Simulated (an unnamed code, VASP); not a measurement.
# Ta2NO2: VASP beside the unnamed code, part 3 of 3

Wanted: the spread between two codes on one cell, functional and k mesh. The cell is taken from a series of runs on this material, whose earlier steps may have relaxed, scaled, displaced or heated it; both programs get it as it stands.

VASP 6.6.1 and the unnamed code.

So far: Starting point; the unnamed code: zone-centre phonons, PBEsol; VASP: zone-centre phonons, PBEsol.

## (3) VASP: zone-centre phonons, PBEsol (continued)

Level of this step: PBEsol; plane waves and PAW (N, Ta_pv, O) (VASP).

Numbers of over 12 decimals in the logs are rounded to 6 here.

OUTCAR, selected parts (step 3):

```text
ion  position               nearest neighbor table
   1  0.000  0.000  0.307-   2 2.15   3 2.15   3 2.15   2 2.15   3 2.15   2 2.15
   2  0.333  0.667  0.343-   4 2.09   4 2.09   4 2.09   1 2.15   1 2.15   1 2.15   3 2.97   3 2.97
                             3 2.97
   3  0.667  0.333  0.270-   5 2.09   5 2.09   5 2.09   1 2.15   1 2.15   1 2.15   2 2.97   2 2.97
                             2 2.97
   4  0.667  0.333  0.376-   2 2.09   2 2.09   2 2.09
   5  0.333  0.667  0.237-   3 2.09   3 2.09   3 2.09

  LATTYP: Found a hexagonal cell.
 ALAT       =     3.1019748692
 C/A-ratio  =    10.5094339492

 Subroutine GETGRP returns: Found 12 space group operations
 (whereof  6 operations were pure point group operations)

The static configuration has the point symmetry C_3v.
 The point group associated with its full space group is D_3d.

 Found     37 irreducible k-points:

   k-points           NKPTS =     37   k-points in BZ     NKDIM =     37   number of bands    NBANDS=     25

   dimension x,y,z NGX =    28 NGY =   28 NGZ =  270
   dimension x,y,z NGXF=    56 NGYF=   56 NGZF=  540

   ENCUT  =  600.0 eV  44.10 Ry    6.64 a.u.   6.20  6.20 65.11*2*pi/ulx,y,z

   NELECT =      39.0000    total number of electrons

 k-points in reciprocal lattice and weights: Automatic mesh
   0.00000000  0.00000000  0.00000000       0.003
   0.05555556 -0.00000000  0.00000000       0.019
   0.11111111 -0.00000000  0.00000000       0.019
   0.16666667  0.00000000  0.00000000       0.019
   0.22222222  0.00000000  0.00000000       0.019
   0.27777778 -0.00000000  0.00000000       0.019
   0.33333333 -0.00000000  0.00000000       0.019
   0.38888889  0.00000000  0.00000000       0.019
   0.44444444  0.00000000  0.00000000       0.019
[...]
0.33333333  0.27777778  0.00000000       0.037
   0.33333333  0.33333333  0.00000000       0.006

 average (electrostatic) potential at core
       1 -73.7408       2 -46.8736       3 -46.8736       4 -79.3597       5 -79.3597

[...]
POSITION                                       TOTAL-FORCE (eV/Angst)
 -----------------------------------------------------------------------------------
      0.00000      0.00000     10.00000        -0.000000      0.000000      0.000000
     -0.00000      1.79093     11.18342        -0.000000      0.000000      0.012526
      1.55099      0.89546      8.81658         0.000000     -0.000000     -0.012526
      1.55099      0.89546     12.26235         0.000000      0.000000      0.057302
     -0.00000      1.79093      7.73765        -0.000000     -0.000000     -0.057302
 -----------------------------------------------------------------------------------
    total drift:                               -0.000000     -0.000000      0.000026

 Eigenvectors and eigenvalues of the dynamical matrix
 ----------------------------------------------------

   1 f  =   19.248171 THz   120.939822 2PiTHz  642.049858 cm-1    79.604001 meV
             X         Y         Z           dx          dy          dz
      0.000000  0.000000 10.000000     0.000004   -0.981725    0.000000
     -0.000000  1.790926 11.183424    -0.000001    0.116515    0.000000
      1.550987  0.895463  8.816576    -0.000001    0.116515    0.000000
      1.550987  0.895463 12.262350    -0.000000    0.067322    0.000000
     -0.000000  1.790926  7.737650    -0.000000    0.067322    0.000000

   2 f  =   19.248171 THz   120.939822 2PiTHz  642.049858 cm-1    79.604001 meV
             X         Y         Z           dx          dy          dz
      0.000000  0.000000 10.000000    -0.981725   -0.000004   -0.000000
     -0.000000  1.790926 11.183424     0.116515    0.000001    0.000000
      1.550987  0.895463  8.816576     0.116515    0.000001    0.000000
      1.550987  0.895463 12.262350     0.067322    0.000000    0.000000
     -0.000000  1.790926  7.737650     0.067322    0.000000    0.000000

   3 f  =   18.032410 THz   113.300976 2PiTHz  601.496464 cm-1    74.576023 meV
             X         Y         Z           dx          dy          dz
      0.000000  0.000000 10.000000    -0.000000    0.000000    0.940237
     -0.000000  1.790926 11.183424     0.000000   -0.000000   -0.178663
      1.550987  0.895463  8.816576     0.000000   -0.000000   -0.178663
      1.550987  0.895463 12.262350     0.000000   -0.000000    0.161421
     -0.000000  1.790926  7.737650    -0.000000    0.000000    0.161421

   4 f  =   16.912689 THz   106.265558 2PiTHz  564.146576 cm-1    69.945230 meV
             X         Y         Z           dx          dy          dz
      0.000000  0.000000 10.000000     0.000000    0.000000    0.000000
     -0.000000  1.790926 11.183424    -0.000000    0.000000   -0.201663
      1.550987  0.895463  8.816576    -0.000000    0.000000    0.201663
      1.550987  0.895463 12.262350    -0.000000   -0.000000    0.677740
     -0.000000  1.790926  7.737650    -0.000000    0.000000   -0.677740

   5 f  =   16.677869 THz   104.790141 2PiTHz  556.313827 cm-1    68.974093 meV
             X         Y         Z           dx          dy          dz
      0.000000  0.000000 10.000000     0.000000    0.000000   -0.285847
     -0.000000  1.790926 11.183424    -0.000000    0.000000   -0.156494
      1.550987  0.895463  8.816576    -0.000000    0.000000   -0.156494
      1.550987  0.895463 12.262350    -0.000000   -0.000000    0.659284
     -0.000000  1.790926  7.737650     0.000000    0.000000    0.659284

   6 f  =   11.887272 THz    74.689932 2PiTHz  396.516709 cm-1    49.161784 meV
             X         Y         Z           dx          dy          dz
      0.000000  0.000000 10.000000     0.000000   -0.000000   -0.000000
     -0.000000  1.790926 11.183424    -0.000001    0.130364    0.000000
      1.550987  0.895463  8.816576     0.000001   -0.130364   -0.000000
      1.550987  0.895463 12.262350     0.000004   -0.694986   -0.000000
     -0.000000  1.790926  7.737650    -0.000004    0.694986   -0.000000

   7 f  =   11.887272 THz    74.689932 2PiTHz  396.516709 cm-1    49.161784 meV
             X         Y         Z           dx          dy          dz
      0.000000  0.000000 10.000000     0.000000    0.000000    0.000000
     -0.000000  1.790926 11.183424     0.130364    0.000001   -0.000000
      1.550987  0.895463  8.816576    -0.130364   -0.000001    0.000000
      1.550987  0.895463 12.262350    -0.694986   -0.000004   -0.000000
     -0.000000  1.790926  7.737650     0.694986    0.000004   -0.000000

   8 f  =   11.631868 THz    73.085182 2PiTHz  387.997352 cm-1    48.105519 meV
             X         Y         Z           dx          dy          dz
      0.000000  0.000000 10.000000    -0.000000   -0.043449    0.000000
     -0.000000  1.790926 11.183424     0.000000    0.207186   -0.000000
      1.550987  0.895463  8.816576     0.000000    0.207186    0.000000
      1.550987  0.895463 12.262350    -0.000001   -0.675374   -0.000000
     -0.000000  1.790926  7.737650    -0.000001   -0.675374    0.000000

   9 f  =   11.631868 THz    73.085182 2PiTHz  387.997352 cm-1    48.105519 meV
             X         Y         Z           dx          dy          dz
      0.000000  0.000000 10.000000    -0.043449    0.000000   -0.000000
     -0.000000  1.790926 11.183424     0.207186   -0.000000    0.000000
      1.550987  0.895463  8.816576     0.207186   -0.000000   -0.000000
      1.550987  0.895463 12.262350    -0.675374    0.000001   -0.000000
     -0.000000  1.790926  7.737650    -0.675374    0.000001    0.000000

  10 f  =    5.998045 THz    37.686826 2PiTHz  200.073231 cm-1    24.805908 meV
             X         Y         Z           dx          dy          dz
      0.000000  0.000000 10.000000     0.000000   -0.000000    0.000000
     -0.000000  1.790926 11.183424     0.000000    0.000000   -0.677740
      1.550987  0.895463  8.816576     0.000000   -0.000000    0.677740
      1.550987  0.895463 12.262350     0.000000   -0.000000   -0.201663
     -0.000000  1.790926  7.737650    -0.000000    0.000000    0.201663

  11 f  =    3.385891 THz    21.274179 2PiTHz  112.941157 cm-1    14.002913 meV
             X         Y         Z           dx          dy          dz
      0.000000  0.000000 10.000000    -0.000000   -0.000000   -0.000000
     -0.000000  1.790926 11.183424    -0.000000    0.694986    0.000000
      1.550987  0.895463  8.816576     0.000000   -0.694986    0.000000
      1.550987  0.895463 12.262350    -0.000000    0.130364    0.000000
     -0.000000  1.790926  7.737650     0.000000   -0.130364   -0.000000

  12 f  =    3.385891 THz    21.274179 2PiTHz  112.941157 cm-1    14.002913 meV
             X         Y         Z           dx          dy          dz
      0.000000  0.000000 10.000000    -0.000000   -0.000000   -0.000000
     -0.000000  1.790926 11.183424    -0.694986   -0.000000   -0.000000
      1.550987  0.895463  8.816576     0.694986    0.000000   -0.000000
      1.550987  0.895463 12.262350    -0.130364   -0.000000   -0.000000
     -0.000000  1.790926  7.737650     0.130364    0.000000   -0.000000

  13 f/i=    0.004855 THz     0.030508 2PiTHz    0.161961 cm-1     0.020081 meV
             X         Y         Z           dx          dy          dz
      0.000000  0.000000 10.000000    -0.083279    0.165508    0.000000
     -0.000000  1.790926 11.183424    -0.299333    0.594893    0.000000
      1.550987  0.895463  8.816576    -0.299333    0.594893    0.000000
      1.550987  0.895463 12.262350    -0.089148    0.177173    0.000000
     -0.000000  1.790926  7.737650    -0.089148    0.177173    0.000000

  14 f/i=    0.004855 THz     0.030508 2PiTHz    0.161961 cm-1     0.020081 meV
             X         Y         Z           dx          dy          dz
      0.000000  0.000000 10.000000     0.165508    0.083279   -0.000000
     -0.000000  1.790926 11.183424     0.594893    0.299333   -0.000000
      1.550987  0.895463  8.816576     0.594893    0.299333   -0.000000
      1.550987  0.895463 12.262350     0.177173    0.089148   -0.000000
     -0.000000  1.790926  7.737650     0.177173    0.089148   -0.000000

  15 f/i=    0.005228 THz     0.032846 2PiTHz    0.174375 cm-1     0.021620 meV
             X         Y         Z           dx          dy          dz
      0.000000  0.000000 10.000000     0.000000    0.000000    0.185057
     -0.000000  1.790926 11.183424     0.000000    0.000000    0.666025
      1.550987  0.895463  8.816576     0.000000    0.000000    0.666025
      1.550987  0.895463 12.262350     0.000000    0.000000    0.198211
     -0.000000  1.790926  7.737650     0.000000    0.000000    0.198211

 ELASTIC MODULI CONTR FROM IONIC RELAXATION (kBar)
 Direction    XX          YY          ZZ          XY          YZ          ZX
 --------------------------------------------------------------------------------
 XX        -307.1863   -124.1220   -395.4262      0.0000    180.4629     -0.0000
 YY        -124.1220   -307.1863   -395.4262     -0.0000   -180.4629      0.0000
 ZZ        -395.4262   -395.4262   -788.3485     -0.0000     -0.0000      0.0000
 XY           0.0000     -0.0000     -0.0000    -91.5321     -0.0000    198.9531
 YZ         180.4629   -180.4629     -0.0000     -0.0000   -370.4311      0.0000
 ZX          -0.0000      0.0000      0.0000    198.9531      0.0000   -459.4796
 --------------------------------------------------------------------------------
```

This run has no spin polarisation. Its electron count is odd, so without a moment it is a metal by construction.

## (4) Comparison

Known differences besides the potentials themselves: the unnamed code cuts the interaction across the vacuum, VASP repeats the sheet without a dipole correction; the data sets hold 43 valence electrons in the unnamed code (on its default PAW (the set named soft_2) files) and 39 in VASP; the cutoff is 420 eV in the unnamed code and 600 eV in VASP; the unnamed code makes its cores anew for this functional, VASP keeps those of its PBE data sets. Total energies have different zeros and are not compared.

Both answers:

```
                    quantity  unnamed  VASP  difference
  optical mode 1 to 2 (cm⁻¹)   112.4  112.9     -0.46 %
       optical mode 3 (cm⁻¹)   199.7  200.1     -0.19 %
  optical mode 4 to 5 (cm⁻¹)   382.8  388.0     -1.33 %
  optical mode 6 to 7 (cm⁻¹)   392.0  396.5     -1.13 %
       optical mode 8 (cm⁻¹)   554.8  556.3     -0.27 %
       optical mode 9 (cm⁻¹)   564.1  564.1     -0.01 %
      optical mode 10 (cm⁻¹)   598.9  601.5     -0.43 %
optical mode 11 to 12 (cm⁻¹)   639.3  642.0     -0.43 %
```

Modes are paired by rising frequency, not by their patterns, so a pair may set unlike modes beside each other; they are those without the splitting of longitudinal modes. Where the cell holds vacuum, a pressure given here is an average over it and none of the material.

## (5) What came out

```
r.m.s. difference of the optical zone-centre modes, each program's sorted by frequency (zone-centre phonons, PBEsol) : 3.1 cm⁻¹
difference in optical mode 4 to 5 (zone-centre phonons, PBEsol)                                                      : -1.3 %
```

**Reading.** The r.m.s. difference of the optical zone-centre modes, each program's sorted by frequency is 3.1 cm⁻¹ (zone-centre phonons, PBEsol). The data sets hold unlike numbers of valence electrons (43 in the unnamed code and 39 in VASP), so part of the differences may come from the potentials. Among the rows given in per cent, the largest difference of the zone-centre phonons, PBEsol pair is in optical mode 4 to 5, -1.3 %. Such differences can come from data sets, numerical settings and the points named under the comparisons, not from the functional's error against experiment.

Wall times of the underlying runs (DFPT phonons, PBEsol, Ta2NO2, 5 atoms, k-mesh 18×18×1), on shared hosts:

| program | cutoff | hardware | wall time |
| --- | --- | --- | --- |
| VASP | 600 eV | 2 MPI ranks of Intel Xeon 6975P-C (Granite Rapids) | not given |
| unnamed code | 420 eV | 8 threads of Arm Neoverse V1 | 2.4 min |

[Lines on the potential files, build, host, timing and source positions are cut from VASP's logs without a mark.]

[Logs are printed without paths, hosts, clocks, repeated set-up lines and the standing remarks that a program may print on its own settings, such as how far it seeks lower states.]

[Hosts, paths, dates, database ids (printed as entryN), source tags and the programs' standing remarks are cut or masked in the printed files.]

[VASP runs that did not converge can be left out without a line of their own.]
